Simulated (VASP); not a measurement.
OSZICAR of a VASP run on RuSi (B20):

OSZICAR:
```
       N       E                     dE             d eps       ncg     rms          rms(c)
DAV:   1     0.747785103532E+03    0.74779E+03   -0.40233E+04   946   0.169E+03
DAV:   2    -0.365424009070E+02   -0.78433E+03   -0.76855E+03   967   0.505E+02
DAV:   3    -0.737364612530E+02   -0.37194E+02   -0.36580E+02  1139   0.101E+02
DAV:   4    -0.744563210831E+02   -0.71986E+00   -0.71792E+00  1121   0.131E+01
DAV:   5    -0.744687329540E+02   -0.12412E-01   -0.12409E-01  1241   0.179E+00    0.433E+01
DAV:   6    -0.718145818033E+02    0.26542E+01   -0.18203E+01  1077   0.253E+01    0.112E+01
DAV:   7    -0.714598501859E+02    0.35473E+00   -0.21193E+00  1080   0.851E+00    0.972E+00
DAV:   8    -0.713504036755E+02    0.10945E+00   -0.33409E-01  1068   0.321E+00    0.699E-01
DAV:   9    -0.713486371723E+02    0.17665E-02   -0.14032E-02  1152   0.600E-01    0.447E-01
DAV:  10    -0.713480546847E+02    0.58249E-03   -0.24928E-03  1084   0.321E-01    0.133E-01
DAV:  11    -0.713480326335E+02    0.22051E-04   -0.23055E-04  1088   0.905E-02    0.589E-02
DAV:  12    -0.713480330178E+02   -0.38428E-06   -0.10675E-05  1108   0.205E-02    0.143E-02
DAV:  13    -0.713480321372E+02    0.88059E-06   -0.31744E-06   790   0.116E-02
   1 F= -.45454144E+02 E0= -.45454136E+02  d E =-.454541E+02
       N       E                     dE             d eps       ncg     rms          rms(c)
DAV:   1    -0.908558195921E+02   -0.19508E+02   -0.52906E+02   997   0.182E+02    0.849E+01
DAV:   2    -0.662525537784E+02    0.24603E+02   -0.12912E+02   991   0.787E+01    0.174E+01
DAV:   3    -0.657817041443E+02    0.47085E+00   -0.29688E+00  1089   0.107E+01    0.834E+00
DAV:   4    -0.655680124092E+02    0.21369E+00   -0.20083E+00   975   0.694E+00    0.351E+00
DAV:   5    -0.655565332755E+02    0.11479E-01   -0.51369E-02  1148   0.117E+00    0.313E+00
DAV:   6    -0.655549666345E+02    0.15666E-02   -0.82148E-03  1059   0.582E-01    0.102E+00
DAV:   7    -0.655527861174E+02    0.21805E-02   -0.68063E-03  1064   0.376E-01    0.180E-01
DAV:   8    -0.655527703116E+02    0.15806E-04   -0.29742E-04  1097   0.103E-01    0.116E-01
DAV:   9    -0.655527809343E+02   -0.10623E-04   -0.56618E-05  1099   0.345E-02    0.244E-02
DAV:  10    -0.655527750895E+02    0.58448E-05   -0.20688E-05   971   0.201E-02    0.110E-02
DAV:  11    -0.655527750522E+02    0.37284E-07   -0.67817E-07   560   0.518E-03
   2 F= -.43433341E+02 E0= -.43433338E+02  d E =0.202080E+01
       N       E                     dE             d eps       ncg     rms          rms(c)
DAV:   1    -0.896115003778E+02   -0.24059E+02   -0.36529E+02   981   0.160E+02    0.361E+01
DAV:   2    -0.726773522662E+02    0.16934E+02   -0.17620E+02  1002   0.791E+01    0.102E+01
DAV:   3    -0.707473921938E+02    0.19300E+01   -0.96303E+00   999   0.174E+01    0.786E+00
DAV:   4    -0.706673899762E+02    0.80002E-01   -0.76086E-01  1083   0.343E+00    0.534E+00
DAV:   5    -0.706821109279E+02   -0.14721E-01   -0.23674E-01  1049   0.294E+00    0.953E-01
DAV:   6    -0.706787961464E+02    0.33148E-02   -0.45365E-02  1102   0.118E+00    0.459E-01
DAV:   7    -0.706805865391E+02   -0.17904E-02   -0.34187E-03  1190   0.266E-01    0.219E-01
DAV:   8    -0.706808076342E+02   -0.22110E-03   -0.36350E-04  1118   0.110E-01    0.674E-02
DAV:   9    -0.706807877391E+02    0.19895E-04   -0.27702E-04  1080   0.103E-01    0.228E-02
DAV:  10    -0.706807839837E+02    0.37554E-05   -0.18666E-05   966   0.255E-02    0.131E-02
DAV:  11    -0.706807835119E+02    0.47176E-06   -0.19707E-06   629   0.642E-03
   3 F= -.45598216E+02 E0= -.45598211E+02  d E =-.144072E+00
       N       E                     dE             d eps       ncg     rms          rms(c)
DAV:   1    -0.706435915964E+02    0.37192E-01   -0.60594E-02  1003   0.198E+00    0.647E-01
DAV:   2    -0.706407425016E+02    0.28491E-02   -0.22355E-02   997   0.950E-01    0.155E-01
DAV:   3    -0.706405282072E+02    0.21429E-03   -0.10116E-03  1011   0.189E-01    0.441E-02
DAV:   4    -0.706405092666E+02    0.18941E-04   -0.20242E-04  1028   0.546E-02    0.148E-02
DAV:   5    -0.706405082495E+02    0.10171E-05   -0.16291E-05  1027   0.231E-02    0.173E-02
DAV:   6    -0.706405095034E+02   -0.12539E-05   -0.20792E-06   791   0.803E-03    0.165E-03
DAV:   7    -0.706405094712E+02    0.32242E-07   -0.30125E-07   524   0.313E-03
   4 F= -.45598658E+02 E0= -.45598653E+02  d E =-.144515E+00
       N       E                     dE             d eps       ncg     rms          rms(c)
DAV:   1    -0.706241711816E+02    0.16338E-01   -0.10393E-02   997   0.822E-01    0.267E-01
DAV:   2    -0.706236842246E+02    0.48696E-03   -0.38225E-03   997   0.393E-01    0.635E-02
DAV:   3    -0.706236474696E+02    0.36755E-04   -0.17281E-04  1006   0.783E-02    0.182E-02
DAV:   4    -0.706236442177E+02    0.32519E-05   -0.34907E-05   942   0.227E-02    0.606E-03
DAV:   5    -0.706236440301E+02    0.18764E-06   -0.27657E-06   830   0.997E-03
   5 F= -.45598640E+02 E0= -.45598635E+02  d E =-.144496E+00
       N       E                     dE             d eps       ncg     rms          rms(c)
DAV:   1    -0.705891529849E+02    0.34491E-01   -0.24887E+00  1155   0.181E+01    0.367E-01
DAV:   2    -0.706026451282E+02   -0.13492E-01   -0.15076E-01   958   0.273E+00    0.159E-01
DAV:   3    -0.706026489849E+02   -0.38567E-05   -0.19701E-03  1281   0.265E-01    0.889E-02
DAV:   4    -0.706025869804E+02    0.62004E-04   -0.25638E-04  1089   0.792E-02    0.354E-02
DAV:   5    -0.706025791508E+02    0.78296E-05   -0.56257E-05  1081   0.511E-02    0.180E-02
DAV:   6    -0.706025786866E+02    0.46424E-06   -0.24155E-06   723   0.904E-03
   6 F= -.45605037E+02 E0= -.45605030E+02  d E =-.639735E-02
       N       E                     dE             d eps       ncg     rms          rms(c)
DAV:   1    -0.705809838775E+02    0.21595E-01   -0.99840E-01  1155   0.115E+01    0.228E-01
DAV:   2    -0.705863751390E+02   -0.53913E-02   -0.60171E-02   964   0.173E+00    0.101E-01
DAV:   3    -0.705863757865E+02   -0.64755E-06   -0.79108E-04  1281   0.168E-01    0.560E-02
DAV:   4    -0.705863516378E+02    0.24149E-04   -0.10150E-04  1078   0.503E-02    0.239E-02
DAV:   5    -0.705863481290E+02    0.35088E-05   -0.23781E-05  1078   0.333E-02    0.110E-02
DAV:   6    -0.705863479511E+02    0.17799E-06   -0.96303E-07   560   0.576E-03
   7 F= -.45606175E+02 E0= -.45606166E+02  d E =-.753463E-02
```

**Question.** Which electronic solver shows in the log?

**Answer.** It is blocked Davidson (ALGO = Normal, or the opening steps of other solvers). The INCAR had ALGO = Normal.

**Question.** Can the final energy be trusted as converged?

**Answer.** Self-consistency was reached. It stopped with EDIFF = 1E-6, NELM = 100, NSW = 40 and EDIFFG = -0.02 after 7 ionic steps (LDA (Ceperley-Alder, Perdew-Zunger), plane waves, VASP's LDA PAW potentials (set 64)). Energy and stress use the plane-wave basis of the starting cell.

The compound is RuSi in the B20 structure. This run relaxes it under an external pressure of 45 GPa. Symmetry was kept, so distortions that lower it aren't found.
